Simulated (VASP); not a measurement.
# SnGe2: band edges, masses and strain

Aim: the gap of SnGe2, the masses at its band edges and their response to strain. The cell is generated by rule, not measured, and may not be a known phase.

Main program and level: VASP 6.6.1; PBEsol; plane waves and PAW (Sn_d, Ge_d), in the first sound run; inputs show where later runs differ.

The structure was built from a prototype and need not be the compound's stable phase.

### 1. Set-up

It takes space group Fm-3m (No. 225, cubic). The conventional cell has a = 6.232 Å, b = 6.232 Å, c = 6.232 Å, α = 90.00°, β = 90.00°, γ = 90.00°. Nearest to Sn lie 8 Ge at 2.70 Å. Nearest to Ge lie 4 Sn at 2.70 Å. Farther neighbours are not listed.

Coordinates:

```xyz
3
Lattice="0.0000 3.1161 3.1161 3.1161 0.0000 3.1161 3.1161 3.1161 0.0000" Properties=species:S:1:pos:R:3 pbc="T T T"
Sn    0.0000    0.0000    0.0000
Ge    1.5580    1.5580    1.5580
Ge    4.6741    4.6741    4.6741
```

### 2. Relaxation of the atoms

The cell is kept as given; the atoms are relaxed first, so that no residual force shifts the band edges.

The input, INCAR:

```
SYSTEM = SnGe2
PREC = Accurate
ENCUT = 410
EDIFF = 1E-06
NELM = 100
ISMEAR = 0
SIGMA = 0.02
LREAL = .FALSE.
ALGO = Normal
GGA = PS
NBANDS = 27
LORBIT = 11
LWAVE = .FALSE.
LCHARG = .FALSE.
KPAR = 4
IBRION = 2
NSW = 40
ISIF = 2
EDIFFG = -0.005
```

The input, POSCAR:

```
SnGe2
1.0
    0.0000000000      3.1160700000      3.1160700000
    3.1160700000      0.0000000000      3.1160700000
    3.1160700000      3.1160700000      0.0000000000
Sn Ge
1 2
Direct
    0.0000000000      0.0000000000      0.0000000000
    0.2500000000      0.2500000000      0.2500000000
    0.7500000000      0.7500000000      0.7500000000
```

The input, KPOINTS:

```
Automatic mesh
0
Gamma
8 8 8
0 0 0
```

The projector-augmented-wave data sets are Sn_d and Ge_d (PBE family, release 64).

Started as:

```console
$ mpirun -np 4 vasp_std
```

The log of the run:

```text
[banner, memory and clock lines left out]
running    4 mpi-ranks, on    1 nodes
 distrk:  each k-point on    1 cores,    4 groups
 distr:  one band on    1 cores,    1 groups

 POSCAR found type information on POSCAR SnGe
 POSCAR found :  2 types and       3 ions
|                                                                             |
|               ----> ADVICE to this user running VASP <----                  |
|                                                                             |
|     You enforced a specific xc type in the INCAR file but a different       |
|     [... a line on the potential file left out ...]
|     I HOPE YOU KNOW WHAT YOU ARE DOING!                                     |
|                                                                             |

 LDA part: xc-table for (Slater+PW92), standard interpolation
 POSCAR, INCAR and KPOINTS ok, starting setup
 FFT: planning ... GRIDC
 FFT: planning ... GRID_SOFT
 FFT: planning ... GRID
 WAVECAR not read
 entering main loop
       N       E                     dE             d eps       ncg     rms          rms(c)
DAV:   1     0.301696095954E+03    0.30170E+03   -0.19095E+04  1752   0.347E+03
DAV:   2     0.330863078133E+02   -0.26861E+03   -0.26451E+03  1566   0.591E+02
DAV:   3    -0.106838773540E+02   -0.43770E+02   -0.43219E+02  1755   0.176E+02
DAV:   4    -0.125196631611E+02   -0.18358E+01   -0.18171E+01  1843   0.406E+01
DAV:   5    -0.125655200306E+02   -0.45857E-01   -0.45834E-01  2061   0.634E+00    0.383E+00
DAV:   6    -0.124839307510E+02    0.81589E-01   -0.56345E-02  1920   0.346E+00    0.210E+00
DAV:   7    -0.124458281492E+02    0.38103E-01   -0.40049E-02  1998   0.264E+00    0.164E-01
DAV:   8    -0.124449940512E+02    0.83410E-03   -0.54528E-03  1719   0.105E+00    0.408E-02
DAV:   9    -0.124450171948E+02   -0.23144E-04   -0.22081E-04  1859   0.138E-01    0.201E-02
DAV:  10    -0.124450206716E+02   -0.34768E-05   -0.13461E-05  1802   0.333E-02    0.520E-03
DAV:  11    -0.124450211689E+02   -0.49734E-06   -0.26385E-06  1457   0.241E-02
   1 F= -.12445021E+02 E0= -.12444675E+02  d E =-.124450E+02
 curvature:   0.00 expect dE= 0.000E+00 dE for cont linesearch  0.000E+00
 trial: gam= 0.00000 g(F)=  0.183E-45 g(S)=  0.000E+00 ort = 0.000E+00 (trialstep = 0.100E+01)
 search vector abs. value=  0.100E-09
 reached required accuracy - stopping structural energy minimisation
```

Elapsed: 6 s, on 4 MPI ranks of Intel Xeon 6975P-C (Granite Rapids), shared host; peak memory 0.66 GiB.

Lines that name or quote the potential files are left out of all logs, and their timing lines are given in words.

From OUTCAR (step 2):

```text
ion  position               nearest neighbor table
   1  0.000  0.000  0.000-   3 2.70   3 2.70   3 2.70   2 2.70   2 2.70   2 2.70   3 2.70   2 2.70

  LATTYP: Found a face centered cubic cell.
 ALAT       =     6.2321400000

 Subroutine GETGRP returns: Found 48 space group operations
 (whereof 48 operations were pure point group operations)

The static configuration has the point symmetry O_h .

 Found     29 irreducible k-points:

   k-points           NKPTS =     29   k-points in BZ     NKDIM =     29   number of bands    NBANDS=     27

   dimension x,y,z NGX =    30 NGY =   30 NGZ =   30
   dimension x,y,z NGXF=    60 NGYF=   60 NGZF=   60

   ENCUT  =  410.0 eV  30.13 Ry    5.49 a.u.   7.28  7.28  7.28*2*pi/ulx,y,z

   NELECT =      42.0000    total number of electrons

 k-points in reciprocal lattice and weights: Automatic mesh
   0.00000000  0.00000000  0.00000000       0.002
   0.12500000  0.00000000  0.00000000       0.016
   0.25000000  0.00000000  0.00000000       0.016
   0.37500000  0.00000000  0.00000000       0.016
   0.50000000  0.00000000  0.00000000       0.008
   0.12500000  0.12500000  0.00000000       0.012
   0.25000000  0.12500000  0.00000000       0.047
   0.37500000  0.12500000  0.00000000       0.047
   0.50000000  0.12500000  0.00000000       0.047
[...]
-0.37500000  0.50000000  0.12500000       0.023
  -0.25000000  0.50000000  0.25000000       0.012

 average (electrostatic) potential at core
       1 -98.9847       2 -71.1210       3 -71.1210

 E-fermi :   8.1537

 k-point     1 :       0.0000    0.0000    0.0000
  band No.  band energies     occupation
    ...
     20       6.4737      2.00000
     21       7.2130      2.00000
     22       7.2130      2.00000
     23       7.2130      2.00000
     24       7.7215      2.00000
     25      11.3614      0.00000
     26      11.3614      0.00000
     27      11.3614      0.00000

 k-point     2 :       0.1250    0.0000    0.0000
  band No.  band energies     occupation
    ...
     19       6.0077      2.00000
     20       6.0077      2.00000
     21       7.2252      2.00000
     22       7.6303      2.00000
     23       7.6303      2.00000
     24       9.9317      0.00000
     25      11.1364      0.00000
     26      11.1364      0.00000
     27      11.2306      0.00000

 k-point     3 :       0.2500    0.0000    0.0000
  band No.  band energies     occupation
    ...
     19       5.4781      2.00000
     20       5.4781      2.00000
     21       7.5127      2.00000
     22       7.7559      2.00000
     23       7.7559      2.00000
     24      11.0010      0.00000
     25      11.5280      0.00000
     26      11.5280      0.00000
     27      13.3095      0.00000

  Total        6.3276678      6.3276678      6.3276678      0.0000000      0.0000000      0.0000000
  in kB      167.5338782    167.5338782    167.5338782      0.0000000      0.0000000      0.0000000
  external PRESSURE =     167.5338782 kB  Pullay stress =       0.0000000 kB

  energy-cutoff  :      410.00
  volume of cell :       60.51
      direct lattice vectors                 reciprocal lattice vectors
     0.000000000  3.116070000  3.116070000    -0.160458526  0.160458526  0.160458526
     3.116070000  0.000000000  3.116070000     0.160458526 -0.160458526  0.160458526
     3.116070000  3.116070000  0.000000000     0.160458526  0.160458526 -0.160458526

 POSITION                                       TOTAL-FORCE (eV/Angst)
 -----------------------------------------------------------------------------------
      0.00000      0.00000      0.00000        -0.000000     -0.000000     -0.000000
      1.55804      1.55804      1.55804        -0.000000      0.000000      0.000000
      4.67410      4.67410      4.67410         0.000000     -0.000000     -0.000000
 -----------------------------------------------------------------------------------
    total drift:                                0.000000     -0.000000      0.000000

  FREE ENERGIE OF THE ION-ELECTRON SYSTEM (eV)
  ---------------------------------------------------
  free  energy   TOTEN  =       -12.4450211689 eV

  energy  without entropy=      -12.4443288779  energy(sigma->0) =      -12.44467502

 reached required accuracy - stopping structural energy minimisation

 total charge
# of ion       s       p       d       tot
------------------------------------------
    1        1.188   1.266  10.106  12.559
    2        1.268   1.039  10.032  12.339
    3        1.268   1.039  10.032  12.339
--------------------------------------------------
tot          3.723   3.344  30.170  37.237

[... 3 further parts left out ...]
```

The PAW data sets were made with PBE, which is usual practice but a small mismatch for other functionals. The run keeps the 48 symmetry operations of its start, so it cannot find a distortion of lower symmetry.

The forces vanish from the start, and no atom moves.

Numbers from this step:

```
SCF cycles              : 11
electrons               : 42
bands                   : 27
irreducible k-points    : 29
symmetry operations     : 48
free energy (TOTEN)     : -12.45 eV
energy at zero smearing : -12.44 eV
Fermi energy            : 8.154 eV
pressure                : 16.75 GPa
metallic                : yes
```

### 3. Bands on a dense mesh

A dense even mesh and a path are solved together, since either alone can miss a band edge.

Changes to INCAR since step 2:

```diff
@@ -10,3 +10,3 @@
 GGA = PS
-NBANDS = 27
+NBANDS = 34
 LORBIT = 11
@@ -15,5 +15,2 @@
 KPAR = 4
-IBRION = 2
-NSW = 40
 ISIF = 2
-EDIFFG = -0.005
```

POSCAR is that of step 2.

The input, KPOINTS:

```
Automatic mesh
0
Gamma
12 12 12
0 0 0
```

The input, KPOINTS_OPT:

```
Line mode
24
Line-mode
Reciprocal
  0.00000000   0.00000000   0.00000000 GAMMA
  0.50000000   0.00000000   0.50000000 X

  0.50000000   0.00000000   0.50000000 X
  0.50000000   0.25000000   0.75000000 W

  0.50000000   0.25000000   0.75000000 W
  0.37500000   0.37500000   0.75000000 K

  0.37500000   0.37500000   0.75000000 K
  0.00000000   0.00000000   0.00000000 GAMMA

  0.00000000   0.00000000   0.00000000 GAMMA
  0.50000000   0.50000000   0.50000000 L

  0.50000000   0.50000000   0.50000000 L
  0.62500000   0.25000000   0.62500000 U

  0.62500000   0.25000000   0.62500000 U
  0.50000000   0.25000000   0.75000000 W

  0.50000000   0.25000000   0.75000000 W
  0.50000000   0.50000000   0.50000000 L

  0.50000000   0.50000000   0.50000000 L
  0.37500000   0.37500000   0.75000000 K

  0.62500000   0.25000000   0.62500000 U
  0.50000000   0.00000000   0.50000000 X
```

Started as:

```console
$ mpirun -np 4 vasp_std
```

The log of the run:

```text
[banner, memory and clock lines left out]
running    4 mpi-ranks, on    1 nodes
 distrk:  each k-point on    1 cores,    4 groups
 distr:  one band on    1 cores,    1 groups

 POSCAR found type information on POSCAR SnGe
 POSCAR found :  2 types and       3 ions
 [... a notice as in an earlier step ...]

 LDA part: xc-table for (Slater+PW92), standard interpolation
 POSCAR, INCAR and KPOINTS ok, starting setup
 FFT: planning ... GRIDC
 FFT: planning ... GRID_SOFT
 FFT: planning ... GRID
 WAVECAR not read
 entering main loop
       N       E                     dE             d eps       ncg     rms          rms(c)
DAV:   1     0.321542864241E+03    0.32154E+03   -0.16974E+04  6122   0.276E+03
DAV:   2     0.435293547586E+02   -0.27801E+03   -0.26707E+03  4928   0.577E+02
DAV:   3    -0.101765062153E+02   -0.53706E+02   -0.53089E+02  5424   0.156E+02
DAV:   4    -0.124947979185E+02   -0.23183E+01   -0.23154E+01  5768   0.372E+01
DAV:   5    -0.125492351395E+02   -0.54437E-01   -0.54431E-01  6418   0.581E+00    0.384E+00
DAV:   6    -0.124668252351E+02    0.82410E-01   -0.49558E-02  6582   0.273E+00    0.212E+00
DAV:   7    -0.124263032825E+02    0.40522E-01   -0.35009E-02  6714   0.213E+00    0.164E-01
DAV:   8    -0.124255419737E+02    0.76131E-03   -0.62166E-03  5860   0.943E-01    0.499E-02
DAV:   9    -0.124255720253E+02   -0.30052E-04   -0.26279E-04  6046   0.143E-01    0.189E-02
DAV:  10    -0.124255796912E+02   -0.76658E-05   -0.17336E-05  6126   0.292E-02    0.446E-03
DAV:  11    -0.124255801884E+02   -0.49721E-06   -0.23587E-06  5060   0.200E-02
   1 F= -.12425580E+02 E0= -.12425502E+02  d E =-.155794E-03
 Start KPOINTS_OPT (optional k-point list driver)
k-point batch [1-72\240]
       N       E                     dE             ncg
DAV:   1    -0.815167857124E+04   -0.83758E+05     6164
DAV:   2    -0.278946190795E+05   -0.19743E+05     4936
DAV:   3    -0.316992885321E+05   -0.38047E+04     5542
DAV:   4    -0.318623765142E+05   -0.16309E+03     5790
DAV:   5    -0.318662701563E+05   -0.38936E+01     6592
DAV:   6    -0.318663715193E+05   -0.10136E+00     5886
DAV:   7    -0.318663788182E+05   -0.72990E-02     7384
DAV:   8    -0.318663788623E+05   -0.44062E-04     5126
DAV:   9    -0.318663788638E+05   -0.14530E-05     3878
DAV:  10    -0.318663788640E+05   -0.22402E-06     3432
[...]
k-point batch [217-240\240]
       N       E                     dE             ncg
DAV:   1     0.527769753053E+05   -0.32419E+05     2060
DAV:   2     0.460444193340E+05   -0.67326E+04     1632
DAV:   3     0.447630847122E+05   -0.12813E+04     1792
DAV:   4     0.447072338881E+05   -0.55851E+02     1934
DAV:   5     0.447058989604E+05   -0.13349E+01     2148
DAV:   6     0.447058587514E+05   -0.40209E-01     2106
DAV:   7     0.447058559544E+05   -0.27970E-02     2422
DAV:   8     0.447058559282E+05   -0.26237E-04     1814
DAV:   9     0.447058559278E+05   -0.33660E-06     1390
```

Wall time 36 s (4 MPI ranks); peak memory 1.1 GiB; 2.4 min of CPU time.

From OUTCAR (step 3):

```text
The static configuration has the point symmetry O_h .

 Found     72 irreducible k-points:

   k-points           NKPTS =     72   k-points in BZ     NKDIM =     72   number of bands    NBANDS=     34

   NELECT =      42.0000    total number of electrons

 E-fermi :   8.1424

 k-point     1 :       0.0000    0.0000    0.0000
  band No.  band energies     occupation
    ...
     20       6.4885      2.00000
     21       7.2218      2.00000
     22       7.2219      2.00000
     23       7.2219      2.00000
     24       7.7303      2.00000
     25      11.3690      0.00000
     26      11.3690      0.00000
     27      11.3690      0.00000
     28      14.0235      0.00000
     29      14.0235      0.00000
    ...

 k-point     2 :       0.0833    0.0000    0.0000
  band No.  band energies     occupation
    ...
     19       6.2230      2.00000
     20       6.2230      2.00000
     21       7.1448      2.00000
     22       7.4751      2.00000
     23       7.4751      2.00000
     24       9.0736      0.00000
     25      11.2226      0.00000
     26      11.2226      0.00000
     27      11.2654      0.00000
     28      14.4718      0.00000
    ...

  Total        6.4822359      6.4822359      6.4822359      0.0000000      0.0000000     -0.0000000
  in kB      171.6262858    171.6262858    171.6262858      0.0000000      0.0000000     -0.0000000
  external PRESSURE =     171.6262858 kB  Pullay stress =       0.0000000 kB

 POSITION                                       TOTAL-FORCE (eV/Angst)
 -----------------------------------------------------------------------------------
      0.00000      0.00000      0.00000        -0.000000      0.000000     -0.000000
      1.55804      1.55804      1.55804        -0.000000     -0.000000     -0.000000
      4.67410      4.67410      4.67410         0.000000      0.000000      0.000000
 -----------------------------------------------------------------------------------
    total drift:                                0.000000     -0.000000      0.000000

  FREE ENERGIE OF THE ION-ELECTRON SYSTEM (eV)
  ---------------------------------------------------
  free  energy   TOTEN  =       -12.4255801884 eV

  energy  without entropy=      -12.4254243940  energy(sigma->0) =      -12.42550229

 total charge
# of ion       s       p       d       tot
------------------------------------------
    1        1.172   1.279  10.106  12.556
    2        1.273   1.042  10.031  12.346
    3        1.273   1.042  10.031  12.346
--------------------------------------------------
tot          3.718   3.363  30.168  37.249

[... 6 parts as in an earlier step ...]

[... 6 further parts left out ...]
```

This step gave:

```yaml
bands: 34
irreducible_k_points: 72
free_energy_toten: -12.43 eV
energy_at_zero_smearing: -12.43 eV
fermi_energy: 8.142 eV
pressure: 17.16 GPa
```

Electronic bands along the path, in eV, zero at the Fermi level; # counts the bands kept:

```csv
point,#2,#3,#4,#5,#6,#7,#8,#9
Γ,-1.65,-1.65,-1.65,-0.92,-0.92,-0.92,-0.41,3.23
0.48 of the way,-5.26,-4.04,-4.04,0.11,1.28,1.90,1.90,3.41
X,-7.30,-5.16,-5.16,-1.18,4.19,4.19,5.51,6.12
0.48 of the way,-8.21,-5.49,-3.81,-0.30,1.93,4.33,5.09,5.28
W,-9.26,-5.81,-1.17,-1.17,1.49,2.66,4.70,4.81
0.52 of the way,-8.55,-5.44,-2.78,0.39,1.01,3.65,3.69,4.91
K,-8.30,-4.67,-3.96,0.81,1.68,2.35,4.89,4.92
0.48 of the way,-6.05,-2.58,-2.04,-1.55,-0.52,2.10,2.61,2.84
Γ,-1.65,-1.65,-1.65,-0.92,-0.92,-0.92,-0.41,3.23
0.48 of the way,-3.85,-2.61,-2.61,-0.63,-0.36,-0.36,2.81,3.31
L,-4.31,-3.08,-3.08,-0.79,-0.79,-0.66,5.26,5.82
0.48 of the way,-6.43,-3.84,-2.95,-0.59,0.45,2.09,3.15,5.27
U,-8.30,-4.67,-3.96,0.81,1.68,2.35,4.89,4.92
0.48 of the way,-8.55,-5.44,-2.78,0.39,1.01,3.65,3.69,4.91
W,-9.26,-5.81,-1.17,-1.17,1.49,2.66,4.70,4.81
0.48 of the way,-7.03,-4.65,-1.73,-1.55,1.72,2.71,2.79,3.96
L,-4.31,-3.08,-3.08,-0.79,-0.79,-0.66,5.26,5.82
0.52 of the way,-6.66,-3.93,-3.05,-0.39,0.62,2.38,2.93,5.18
K,-8.30,-4.67,-3.96,0.81,1.68,2.35,4.89,4.92
jump to U,-8.30,-4.67,-3.96,0.81,1.68,2.35,4.89,4.92
0.48 of the way,-7.92,-5.02,-4.63,-0.60,3.10,3.49,5.35,6.18
X,-7.30,-5.16,-5.16,-1.18,4.19,4.19,5.51,6.12
```

Of the projections kept (Sn, Ge), the largest for each band there; the rest of the weight can lie on other orbitals:

| point | #2 | #3 | #4 | #5 | #6 | #7 | #8 | #9 |
| --- | --- | --- | --- | --- | --- | --- | --- | --- |
| Γ | Ge 0.84 | Ge 0.84 | Ge 0.84 | Sn 0.69 | Sn 0.69 | Sn 0.69 | Sn 0.70 | Ge 0.96 |
| X | Ge 0.93 | Ge 0.57 | Ge 0.57 | Sn 0.53 | Ge 0.87 | Ge 0.87 | Ge 1.00 | Sn 0.60 |
| W | Sn 0.78 | Ge 0.61 | Ge 0.74 | Ge 0.74 | Ge 0.56 | Sn 0.71 | Ge 0.85 | Ge 1.00 |
| K | Ge 0.61 | Ge 0.57 | Ge 0.74 | Ge 0.53 | Ge 0.70 | Ge 0.88 | Sn 0.55 | Ge 0.95 |
| Γ | Ge 0.84 | Ge 0.84 | Ge 0.84 | Sn 0.69 | Sn 0.69 | Sn 0.69 | Sn 0.70 | Ge 0.96 |
| L | Ge 0.56 | Sn 0.50 | Sn 0.50 | Ge 0.84 | Ge 0.84 | Ge 0.92 | Ge 0.74 | Ge 0.55 |

At 17.2 GPa the cell is away from the equilibrium volume of this level: left free, it would expand.

(Continued in part 2 of 3.)

[Lines on the potential files, build, host, timing and source positions are cut from VASP's logs without a mark.]

[Logs are printed without paths, hosts, clocks, repeated set-up lines and the standing remarks that a program may print on its own settings, such as how far it seeks lower states.]

[Hosts, paths, dates, database ids (printed as entryN), source tags and the programs' standing remarks are cut or masked in the printed files.]

[In band tables of VASP the shares of atoms and orbitals are scaled to a sum of 1 inside the atoms' spheres.]
